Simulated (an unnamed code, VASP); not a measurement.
**MgO: VASP beside the unnamed code**

One calculation is typed for both programs; each brings its own data sets. How far apart do they land? The cell is taken from a series of runs on this material, whose earlier steps may have relaxed, scaled, displaced or heated it; both programs get it as it stands.

Calculated with the unnamed code; plane waves, with VASP 6.6.1 beside it; HSE06.

## 1. The starting structure

It takes space group R-3m (No. 166, trigonal). The conventional cell has a = 3.010 Å, b = 3.010 Å, c = 7.275 Å, α = 90.00°, β = 90.00°, γ = 120.00°. Nearest to Mg lie 6 O at 2.12 Å. O has 6 Mg at 2.12 Å nearest. Farther neighbours and most contacts between anions are not listed.

## 2. The unnamed code: single point, HSE06

The unnamed code runs on its PAW soft_1 files.

With cell and atoms fixed, the geometry can't cause a difference; cores, projectors, grids and the points listed under the comparison can.

input.yaml

```yaml
crystal:
  lattice:
    - [3.01034338, 0.0, 0.0]
    - [-1.50517169, 2.6070338412, 0.0]
    - [0.0, 0.0, 7.2751917573]
  atoms:
    - { symbol: Mg, position: [0.0, 0.0, 0.0] }
    - { symbol: Mg, position: [0.3333333333, 0.6666666667, 0.3333333333] }
    - { symbol: Mg, position: [0.6666666667, 0.3333333333, 0.6666666667] }
    - { symbol: O, position: [0.0, 0.0, 0.5] }
    - { symbol: O, position: [0.3333333333, 0.6666666667, 0.8333333333] }
    - { symbol: O, position: [0.6666666667, 0.3333333333, 0.1666666667] }
kpoints:
  mp_grid: { grid: [7, 7, 3] }
scf:
  occupations: { method: fermi_dirac, width: 0.02 }
hamiltonian:
  xc: hse06
  pseudopotentials: { kind: paw, paw: { folder: soft_1 } }
basis:
  ecutwfc: 600
output:
  forces: true
  stress: true
```

Started as:

```
$ dft run input.yaml --threads 4 --pin off --max-ram 18432MiB --backend cpu --events-out ev --progress --plain --runs-dir out
```

Numbers of over 12 decimals in the logs are rounded to 6 here.

Output:

```text
Warning: output.stress: scf.convergence.dr2_threshold = 1e-7 eV (the SCF's general default) is looser than the 6e-10 eV advised for a printed stress (1e-10 eV for each atom of the cell: 6). What an SCF threshold leaves in a stress goes as its square root, and in the free energy as the threshold itself, and one threshold admits the most on a small cell: [figures from the program's tests cut] Set scf.convergence.dr2_threshold to 6e-10 eV or tighter. The threshold is an SCF's pass mark: one that does not reach it within its budget of iterations ends unconverged, or closes short of it on a stop that the run arms, and scf.convergence.dr2_threshold's page says what that costs each kind of run
Warning: output.stress: scf.exx.energy_threshold = 1e-6 eV is looser than the 6e-8 eV advised for a stress under a hybrid functional (1e-8 eV for each atom of the cell: 6). Every SCF of the exchange loop can meet its threshold on dr2 while the loop round them stops early: no threshold on dr2 bounds what that leaves in the stress. Set scf.exx.energy_threshold to 6e-8 eV or tighter. The threshold is the loop's pass mark: a loop that does not reach it within its budget of cycles ends unconverged, and scf.exx.energy_threshold's page has the law
Engine: dft, aarch64-unknown-linux-gnu
Pseudopotentials: kind: paw
Pseudopotential: Mg, paw, valence charge 10, recommended cutoff 420 eV (normal), soft_1/Mg.paw
Pseudopotential: O, paw, valence charge 6, recommended cutoff 420 eV (normal), soft_1/O.paw
Functional definition: HSE06
  parameter a = 0.25
  parameter omega = 0.11/bohr
  exchange = pbe_x - a*pbe_x_sr(omega) + a*exact_x_sr(omega)
  correlation = pbe_c
Crystal: 6 atoms, lattice volume = 57.096 Å³
Basis set: ecut = 600 eV, 1853 PW (Γ), exchange–correlation on 50×50×120 points (8 copies of the dense FFT grid, shifted against one another)
Bands: 30, of which v1, the nominal top of the filled ones, is band 24 counted from 1 (23 counted from 0)
Symmetry: 36 space group operations
Space group: R-3m (ITA 166), of the structure as read, at distance tolerance 3.9e-5 Å
k-points: 20 of 147
Non-local potential: Mg, projectors of the file, l = 0: 3, l = 1: 2, l = 2: 1
Non-local potential: O, projectors of the file, l = 0: 2, l = 1: 2, l = 2: 1
PAW form: soft (Blöchl's): semilocal exchange-correlation on the pseudo side does not see the compensation charge
PAW frozen core: Mg, regenerated for the run's functional, and the local potential with it (the file was generated under x = pbe(κ = 0.804, μ = 0.219515), c = pbe(β = 0.066725))
PAW frozen core: O, regenerated for the run's functional, and the local potential with it (the file was generated under x = pbe(κ = 0.804, μ = 0.219515), c = pbe(β = 0.066725))
PAW one-centre angular grid: Mg, 110 points (default); XC on 96 Gauss nodes
PAW one-centre angular grid: O, 110 points (default); XC on 96 Gauss nodes
Initial density: superposition of atomic densities (chi_scale 0.1, normalization cell, long waves kept (reshape's long-wave potential 0.00 eV rms))
Initial wavefunctions: pseudopotential atomic-orbital guess
Functional: x = pbe(κ = 0.804, μ = 0.219515), c = pbe(β = 0.066725), warm-up for x = pbe(κ = 0.804, μ = 0.219515) + 0.25 (exact − pbe) at short range (hse, ω = 0.207870 Å⁻¹), c = pbe(β = 0.066725); HSE06 as pw.x's `hse` composes it (authors' and Libxc's form: `xc: wpbeh`)
SCF iter   1: F=—  HF=-7482.245907 eV  |F-HF|=—  |Δ(HF+E_count)|=         —  Δρ=7.10e-2  dr2=1.50e0  ethr=1.00e-1  ⟨swp⟩=6.1  Hψ=1799  notcnv=0
preconditioner: auto → none  [insulator: Δε(μ)=4.134 eV  Ē_g=15.624 eV  σ=0.020 eV  W_gap=1.00  n_scr=24 (ndim 8)  ℏωp=24.1 eV  f_vac=0.000  D(μ)=0.00/eV (n_scr^D=0)]
SCF iter   2: F=—  HF=-7482.273642 eV  |F-HF|=—  |Δ(HF+E_count)|=   2.77e-2  Δρ=2.78e-2  dr2=2.68e-1  ethr=3.13e-3  ⟨swp⟩=3.9  Hψ=1542  notcnv=0  defer=8
iter 3 solved again at ethr=2.15e-5 eV; its pass at ethr=5.59e-4 eV (dr2=1.03e-2 eV) is discarded
SCF iter   3: F=—  HF=-7482.422327 eV  |F-HF|=—  |Δ(HF+E_count)|=   1.49e-1  Δρ=5.51e-3  dr2=1.02e-2  ethr=2.15e-5  ⟨swp⟩=5.2  Hψ=2784  notcnv=0  defer=15
SCF iter   4: F=-7482.433524 eV  HF=-7482.433538 eV  |F-HF|=1.45e-5  |Δ(HF+E_count)|=   1.12e-2  Δρ=5.72e-4  dr2=1.85e-4  ethr=2.11e-5  ⟨swp⟩=3.4  Hψ=1460  notcnv=0  defer=8
SCF 1 stopped early in 4 iterations: F = -7482.433524 eV  dr2 = 1.85e-4
  greatest PAW one-centre occupation: 1.000 electrons in one spin orbital (limit 2), on the Mg atom at site 2 (counted from 0), in its partial waves of l = 0
Initial density: handed on by an earlier stage of this run
Initial wavefunctions: those handed on with the density
Functional: x = pbe(κ = 0.804, μ = 0.219515) + 0.25 (exact − pbe) at short range (hse, ω = 0.207870 Å⁻¹), c = pbe(β = 0.066725); HSE06 as pw.x's `hse` composes it (authors' and Libxc's form: `xc: wpbeh`)
Exchange kernel: α = 0.2500, screened, ω = 0.2079 Å⁻¹, Wigner–Seitz truncation, v(0) = 1045.8956 eV·Å³, q-mesh 7×7×3, nearest image of the exchange supercell L = 21.07 Å, pair-density grid 24×24×45, without the augmentation charges, whose exchange is taken in its separable form by FFT convolution over the k-point mesh (sized by the pseudopotential files, 24×24×60 at the most), smooth part of the exact exchange by density-matrix convolution
Frozen-core exchange: fock
SCF iter   1: F=—  HF=-7483.027054 eV  |F-HF|=—  |Δ(HF+E_count)|=         —  Δρ=8.51e-3  dr2=2.24e-2  ethr=3.85e-6  ⟨swp⟩=6.1  Hψ=2545  notcnv=0
preconditioner: auto → none  [insulator: Δε(μ)=6.191 eV  Ē_g=18.166 eV  σ=0.020 eV  W_gap=1.00  n_scr=24 (ndim 8)  ℏωp=24.1 eV  f_vac=0.000  D(μ)=0.00/eV (n_scr^D=0)]
SCF iter   2: F=—  HF=-7483.018853 eV  |F-HF|=—  |Δ(HF+E_count)|=   8.20e-3  Δρ=3.48e-3  dr2=3.20e-3  ethr=3.85e-6  ⟨swp⟩=3.2  Hψ=1697  notcnv=0
SCF iter   3: F=—  HF=-7483.028273 eV  |F-HF|=—  |Δ(HF+E_count)|=   9.42e-3  Δρ=1.45e-3  dr2=1.34e-3  ethr=3.85e-6  ⟨swp⟩=4.0  Hψ=1516  notcnv=0  defer=1
SCF iter   4: F=—  HF=-7483.027895 eV  |F-HF|=—  |Δ(HF+E_count)|=   3.78e-4  Δρ=1.23e-4  dr2=1.67e-5  ethr=2.71e-6  ⟨swp⟩=3.0  Hψ=1331  notcnv=0
SCF iter   5: F=-7483.027967 eV  HF=-7483.027974 eV  |F-HF|=7.04e-6  |Δ(HF+E_count)|=   7.90e-5  Δρ=1.37e-4  dr2=1.06e-5  ethr=1.23e-8  ⟨swp⟩=4.2  Hψ=2016  notcnv=0  defer=1
SCF 2 stopped early in 5 iterations: F = -7483.027967 eV  dr2 = 1.06e-5
hybrid outer 1: dexx = +1.107e-2 eV, tail = 1.22e-4 eV
Exchange kernel: α = 0.2500, screened, ω = 0.2079 Å⁻¹, Wigner–Seitz truncation, v(0) = 1045.8956 eV·Å³, q-mesh 7×7×3, nearest image of the exchange supercell L = 21.07 Å, pair-density grid 24×24×45, without the augmentation charges, whose exchange is taken in its separable form by FFT convolution over the k-point mesh (sized by the pseudopotential files, 24×24×60 at the most), smooth part of the exact exchange by density-matrix convolution
Frozen-core exchange: fock
SCF iter   1: F=—  HF=-7483.027847 eV  |F-HF|=—  |Δ(HF+E_count)|=         —  Δρ=7.74e-5  dr2=2.94e-6  ethr=1.27e-6  ⟨swp⟩=4.3  Hψ=1269  notcnv=0
preconditioner: auto → none  [insulator: Δε(μ)=6.224 eV  Ē_g=18.161 eV  σ=0.020 eV  W_gap=1.00  n_scr=24 (ndim 8)  ℏωp=24.1 eV  f_vac=0.000  D(μ)=0.00/eV (n_scr^D=0)]
SCF iter   2: F=—  HF=-7483.027847 eV  |F-HF|=—  |Δ(HF+E_count)|=   3.61e-8  Δρ=2.42e-5  dr2=2.06e-7  ethr=5.95e-9  ⟨swp⟩=4.0  Hψ=1715  notcnv=0
SCF iter   3: F=—  HF=-7483.027848 eV  |F-HF|=—  |Δ(HF+E_count)|=   6.17e-7  Δρ=2.55e-5  dr2=2.31e-7  ethr=2.67e-10  ⟨swp⟩=4.1  Hψ=2024  notcnv=0  defer=1
SCF iter   4: F=-7483.027847 eV  HF=-7483.027847 eV  |F-HF|=2.41e-9  |Δ(HF+E_count)|=   7.76e-8  Δρ=2.66e-6  dr2=9.11e-9  ethr=2.67e-10  ⟨swp⟩=4.0  Hψ=1424  notcnv=0
SCF 3 converged in 4 iterations: F = -7483.027847 eV  dr2 = 9.11e-9
  Residual-converged pass: ⟨swp⟩=3.0  Hψ=1214  notcnv=0  max |occ|·‖R‖ = 2.4e-6 eV (tolerance 2.4e-6 eV)  dr2=9.12e-9  dr2_onsite=2.55e-9  max |Δocc| = 0.0e0
hybrid outer 2: dexx = +5.334e-7 eV, tail = 6.66e-8 eV, Δε = 3.52e-3 eV (about 1.75e-4 eV left of the loop's levels)
hybrid SCF converged: 2 outer / 9 inner (+4 warm-up), last move |dexx| = 5.33e-7 eV, tail = 6.66e-8 eV
Stability not checked: this state was not tested for a lower state beside it, because the functional holds exact exchange (a hybrid, or Hartree-Fock), whose exchange loop this test does not read (fock_operator; see scf.lower_state_search)
Free energy (F): -7483.027847 eV
Frozen-core exchange: fock
Harris-Foulkes:  -7483.027847 eV  (|F-HF|=2.41e-9)
Internal energy: -7483.027847 eV  (E = F + TS)
E sigma→0 (E₀):  -7483.027847 eV
Fermi energy:    9.759004 eV
--- Per-component energies (eV) ---
  E_band       = -1034.599194
  E_kinetic    = 732.222545
  E_local      = -5114.586924  (includes V_loc(G=0)·N_el)
  E_nonlocal   = 734.490824
  E_hartree    = 1701.084742
  E_xc         = -243.302110
  E_vxc        = -308.773858  (∫ρ·V_xc dr)
  E_exx        = -214.279771  (= α·E_x^exact, valence–valence)
  E_paw        = -1234.193507  (= ΣΔE_a)
  E_vpaw       = -51.563297  (= ΣTr[D̂ρ^β])
  E_aug_tail   = 0.000531  (compensation charges beyond the density's cutoff)
  E_ewald      = -3844.279555
  E_core_change = -0.184622  (= ΣΔE_core)
  E_smearing   = -0.000000  (= −TS)
  E_closure    = -0.000000  (closes the sum)
  Σ components = -7483.027847   (vs F -7483.027847, Δ=0.00e0)
--- Forces (eV/Å), atoms counted from 1 ---
  atom   1  Mg    -0.00000000     0.00000000     0.00000000
  atom   2  Mg     0.00000000     0.00000000     0.00000000
  atom   3  Mg     0.00000000    -0.00000000     0.00000000
  atom   4  O      0.00000000    -0.00000000     0.00000000
  atom   5  O     -0.00000000     0.00000000     0.00000000
  atom   6  O     -0.00000000     0.00000000     0.00000000
  max |Σ_I F_I| component: 1.89e-23 eV/Å
--- Stress (GPa, compression-positive) ---
       -5.408179       0.000000       0.000000
        0.000000      -5.408179       0.000000
        0.000000      -0.000000      -1.418433
  P = ⅓ Tr σ = -4.0783 GPa (-40.783 kbar)
--- Band table (eV; the first three rows and the last of 20) ---
  k-point 0: bands = [... 20 lower, 6.0062, 6.5521, 6.5521, 6.6476, 12.8700, 15.8748]
  k-point 1: bands = [... 20 lower, 6.2424, 6.2424, 6.4620, 6.4620, 13.6302, 15.0108]
  k-point 2: bands = [... 20 lower, 5.7516, 5.9973, 6.3862, 6.5098, 13.9343, 16.7000]
  k-point 19: bands = [... 20 lower, 4.3248, 5.0218, 5.4977, 5.5857, 18.3566, 18.4427]
  guard bands above this table: 4 of the run's 30 bands. The solve was not asked for them (output.publish_guard_bands: true or output.eigenvalues: true publishes all)
```

Together with a second run for the bands (not shown), it took 10 min on 4 threads of Arm Neoverse V1, shared host.

The run ends at a pressure of -4.08 GPa.

(Continued in part 2 of 2.)

[Lines on the potential files, build, host, timing and source positions are cut from VASP's logs without a mark.]

[Logs are printed without paths, hosts, clocks, repeated set-up lines and the standing remarks that a program may print on its own settings, such as how far it seeks lower states.]

[Hosts, paths, dates, database ids (printed as entryN), source tags and the programs' standing remarks are cut or masked in the printed files.]

[VASP runs that did not converge can be left out without a line of their own.]
